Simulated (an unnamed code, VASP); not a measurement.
# TeMoS (2H-MoSTe monolayer): VASP beside the unnamed code, part 2 of 2

Aim: how closely do two programs agree when they are given the same cell, functional and k mesh? Of the first pair: The structure shown is the start of the unnamed-code relaxation below; VASP solves that cell, so the two are compared at the walk's first step.

VASP 6.6.1 and the unnamed code.

So far: Set-up; the unnamed code: relaxation, PBE with D3(BJ); VASP: single point, PBE with D3(BJ), start cell, pair 1.

### 3. VASP: single point, PBE with D3(BJ), start cell, pair 1 (continued)

Level of this step: PBE with D3(BJ), no spin polarisation; plane waves and PAW (Te, Mo_sv, S) (VASP).

Numbers of over 12 decimals in the logs are rounded to 6 here.

OUTCAR, selected parts (step 3):

```text
ion  position               nearest neighbor table
   1  0.333  0.667  0.454-   2 2.79   2 2.79   2 2.79
   2  0.000  0.000  0.507-   3 2.46   3 2.46   3 2.46   1 2.79   1 2.79   1 2.79
   3  0.333  0.667  0.546-   2 2.46   2 2.46   2 2.46

  LATTYP: Found a hexagonal cell.
 ALAT       =     3.3650000000
 C/A-ratio  =    11.2925265973

 Subroutine GETGRP returns: Found  6 space group operations
 (whereof  6 operations were pure point group operations)

The static configuration has the point symmetry C_3v.

 Found     19 irreducible k-points:

   k-points           NKPTS =     19   k-points in BZ     NKDIM =     19   number of bands    NBANDS=     19

   dimension x,y,z NGX =    24 NGY =   24 NGZ =  250
   dimension x,y,z NGXF=    48 NGYF=   48 NGZF=  500

   ENCUT  =  400.0 eV  29.40 Ry    5.42 a.u.   5.49  5.49 61.97*2*pi/ulx,y,z

   NELECT =      26.0000    total number of electrons

 k-points in reciprocal lattice and weights: Automatic mesh
   0.00000000  0.00000000  0.00000000       0.007
   0.08333333  0.00000000  0.00000000       0.042
   0.16666667  0.00000000  0.00000000       0.042
   0.25000000  0.00000000  0.00000000       0.042
   0.33333333 -0.00000000  0.00000000       0.042
   0.41666667  0.00000000  0.00000000       0.042
   0.50000000  0.00000000  0.00000000       0.021
   0.08333333  0.08333333  0.00000000       0.042
   0.16666667  0.08333333  0.00000000       0.083
[...]
0.33333333  0.25000000  0.00000000       0.083
   0.33333333  0.33333333  0.00000000       0.014

 dipolmoment           0.000000      0.000000      0.082100 electrons x Angstroem

 average (electrostatic) potential at core
       1 -97.4025       2 -84.6826       3 -94.3032

 E-fermi :  -2.4327

 k-point     1 :       0.0000    0.0000    0.0000
  band No.  band energies     occupation
    ...
      9      -5.4430      2.00000
     10      -5.4430      2.00000
     11      -3.6780      2.00000
     12      -3.6780      2.00000
     13      -2.9185      1.99988
     14      -0.4103      0.00000
     15      -0.4103      0.00000
     16       0.5342      0.00000
     17       0.5342      0.00000
     18       0.7644      0.00000
    ...

 k-point     2 :       0.0833    0.0000    0.0000
  band No.  band energies     occupation
    ...
      9      -5.4098      2.00000
     10      -5.3188      2.00000
     11      -3.8529      2.00000
     12      -3.7521      2.00000
     13      -2.9390      1.99992
     14      -0.5447      0.00000
     15      -0.3669      0.00000
     16      -0.1093      0.00000
     17       0.4033      0.00000
     18       0.9235      0.00000
    ...

 k-point     3 :       0.1667    0.0000    0.0000
  band No.  band energies     occupation
    ...
      9      -5.3668      2.00000
     10      -5.3447      2.00000
     11      -4.3341      2.00000
     12      -3.8589      2.00000
     13      -3.1337      2.00000
     14      -1.1976      0.00000
     15      -0.5567      0.00000
     16      -0.4784      0.00000
     17       0.3082      0.00000
     18       1.2930      0.00000
    ...

 Edisp (eV)   -1.04407

  Total      -2.15536    -2.15536    -3.39309     0.00000     0.00000     0.00000
  in kB      -9.26733    -9.26732   -14.58914     0.00000     0.00000     0.00000
  external pressure =      -11.04 kB  Pullay stress =        0.00 kB

  energy-cutoff  :      400.00
  volume of cell :      372.63
      direct lattice vectors                 reciprocal lattice vectors
     3.365000000  0.000000000  0.000000000     0.297176820  0.171575146  0.000000000
    -1.682500000  2.914175000  0.000000000     0.000000000  0.343150291  0.000000000
     0.000000000  0.000000000 37.999352000     0.000000000  0.000000000  0.026316238

 POSITION                                       TOTAL-FORCE (eV/Angst)
 -----------------------------------------------------------------------------------
      0.00000      1.94278     17.25000         0.000000      0.000000      1.140755
      0.00000      0.00000     19.24684         0.000000     -0.000000     -0.473587
      0.00000      1.94278     20.74935        -0.000000     -0.000000     -0.667168
 -----------------------------------------------------------------------------------
    total drift:                               -0.000000     -0.000510     -0.000206

  FREE ENERGIE OF THE ION-ELECTRON SYSTEM (eV)
  ---------------------------------------------------
  free  energy   TOTEN  =       -20.7203130936 eV

  energy  without entropy=      -20.7203073116  energy(sigma->0) =      -20.72031020

 vacuum level on the upper side and lower side of the slab         2.966         1.451

 total charge
# of ion       s       p       d       tot
------------------------------------------
    1        1.390   1.958   0.060   3.408
    2        2.255   6.158   3.872  12.285
    3        1.358   2.307   0.000   3.665
--------------------------------------------------
tot          5.003  10.423   3.933  19.358

[... 3 further parts left out ...]
```

### 4. Comparison

Known differences besides the potentials themselves: the unnamed code cuts the interaction across the vacuum, VASP repeats the sheet with a dipole correction (LDIPOL); the data sets hold 36 valence electrons in the unnamed code (on its PAW soft_1 files) and 26 in VASP; the cutoff is 420 eV in the unnamed code and 400 eV in VASP. Total energies have different zeros and are not compared.

Forces (eV/Å; atoms numbered as in POSCAR):

```csv
atom,"unnamed code x, y, z","VASP x, y, z"
Te1,"0.000, 0.000, 1.147","0.000, 0.000, 1.141"
Mo2,"0.000, 0.000, -0.482","0.000, 0.000, -0.474"
S3,"0.000, 0.000, -0.665","0.000, 0.000, -0.667"
```

The forces differ by 3.5 meV/Å r.m.s., which is 0.8 % of the r.m.s. force of 0.468 eV/Å (both taken over all components). Where the cell holds vacuum, a pressure given here is an average over it and none of the material.

### 5. The unnamed code: relaxation, PBE with D3(BJ)

This run makes the geometry at which the two programs are then compared.

The structure compared here is the end of the unnamed-code relaxation.

This is the run of step 2 again, met here at its other cell.

### 6. VASP: single point, PBE with D3(BJ), relaxed cell, pair 2

The same cell, functional, mesh and smearing now go to VASP, with its own data sets.

The input, INCAR:

```
SYSTEM = TeMoS
PREC = Accurate
ENCUT = 400
EDIFF = 1E-06
NELM = 120
ISMEAR = -1
SIGMA = 0.05
LREAL = .FALSE.
ALGO = Normal
GGA = PE
IVDW = 12
NBANDS = 19
LASPH = .TRUE.
LORBIT = 11
LWAVE = .FALSE.
LCHARG = .FALSE.
ISIF = 2
LDIPOL = .TRUE.
IDIPOL = 3
DIPOL = 0.5 0.5 0.502
LVHAR = .TRUE.
GGA_COMPAT = .FALSE.
EFERMI = MIDGAP
NELMDL = -8
```

The input, POSCAR:

```
TeMoS
1.0
    3.3271872570      0.0000000000      0.0000000000
   -1.6635936285      2.8814286877      0.0000000000
    0.0000000000      0.0000000000     37.9993515530
Te Mo S
1 1 1
Direct
    0.3333333333      0.6666666667      0.4556716731
    0.0000000000      0.0000000000      0.5059548801
    0.3333333333      0.6666666667      0.5448779958
```

The input, KPOINTS:

```
Automatic mesh
0
Gamma
12 12 1
0 0 0
```

The projector-augmented-wave data sets are Te, Mo_sv and S (PBE family, release 64).

Command:

```sh
$ mpirun -np 1 vasp_std
```

Output:

```text
[... set-up lines as in an earlier step ...]
 entering main loop
       N       E                     dE             d eps       ncg     rms          rms(c)
DAV:   1     0.136380629931E+03    0.13638E+03   -0.10989E+04  1026   0.795E+02
DAV:   2    -0.717748794734E+01   -0.14356E+03   -0.13905E+03  1040   0.182E+02
DAV:   3    -0.206828129304E+02   -0.13505E+02   -0.13444E+02  1024   0.523E+01
DAV:   4    -0.208864231672E+02   -0.20361E+00   -0.20273E+00  1087   0.694E+00
[...]
DAV:  27    -0.197207232369E+02   -0.19927E-05   -0.14711E-08   491   0.463E-04    0.606E-04
DAV:  28    -0.197207251136E+02   -0.18767E-05   -0.28433E-08   528   0.423E-04    0.333E-04
DAV:  29    -0.197207259212E+02   -0.80754E-06   -0.11847E-08   485   0.371E-04
   1 F= -.20803359E+02 E0= -.20803358E+02  d E =-.113155E-05
```

From OUTCAR (step 6):

```text
 Edisp (eV)   -1.08263

  Total      -0.11077    -0.11077    -0.10773     0.00000     0.00000    -0.00000
  in kB      -0.48714    -0.48714    -0.47380     0.00000     0.00000    -0.00000
  external pressure =       -0.48 kB  Pullay stress =        0.00 kB

 POSITION                                       TOTAL-FORCE (eV/Angst)
 -----------------------------------------------------------------------------------
     -0.00000      1.92095     17.31523        -0.000000      0.000000     -0.010828
      0.00000      0.00000     19.22596         0.000000     -0.000000      0.019132
     -0.00000      1.92095     20.70501        -0.000000     -0.000000     -0.008304
 -----------------------------------------------------------------------------------
    total drift:                                0.000000     -0.000000     -0.000166

  FREE ENERGIE OF THE ION-ELECTRON SYSTEM (eV)
  ---------------------------------------------------
  free  energy   TOTEN  =       -20.8033590206 eV

  energy  without entropy=      -20.8033578891  energy(sigma->0) =      -20.80335845

[... 1 part as in an earlier step ...]

[... 2 further parts left out ...]
[key lines of the parts left out:]
E-fermi :  -2.3318
```

### 7. Differences

What differs besides the data sets and the points named for the pairs above, as far as they apply: the data sets hold 36 valence electrons in the unnamed code (on its PAW soft_1 files) and 26 in VASP. Total energies have different zeros and are not compared.

Both answers:

```csv
quantity,unnamed code,VASP,difference
gap on the k mesh (eV),1.190,1.200,-0.010
```

The largest component of a force difference here is 17 meV/Å. A gap on the mesh is an upper bound, since the band edges may lie between its points. Where the cell holds vacuum, a pressure given here is an average over it and none of the material.

### 8. Summary of results

```
r.m.s. force difference (single point, PBE with D3(BJ), start cell, pair 1)           : 0.75 % of the r.m.s. force
difference in gap on the k mesh (single point, PBE with D3(BJ), relaxed cell, pair 2) : -0.010 eV
r.m.s. force difference (single point, PBE with D3(BJ), relaxed cell, pair 2)         : 6.9 meV/Å
```

The r.m.s. force difference is 6.9 meV/Å (single point, PBE with D3(BJ), relaxed cell, pair 2), within the 12 meV/Å picked in this series as the mark of a large difference. The data sets hold unlike numbers of valence electrons (36 in the unnamed code and 26 in VASP), so part of the differences may come from the potentials. How closely two codes agree says nothing of how well the functional describes the real material.

[Lines on the potential files, build, host, timing and source positions are cut from VASP's logs without a mark.]

[Logs are printed without paths, hosts, clocks, repeated set-up lines and the standing remarks that a program may print on its own settings, such as how far it seeks lower states.]

[Hosts, paths, dates, database ids (printed as entryN), source tags and the programs' standing remarks are cut or masked in the printed files.]

[VASP runs that did not converge can be left out without a line of their own.]
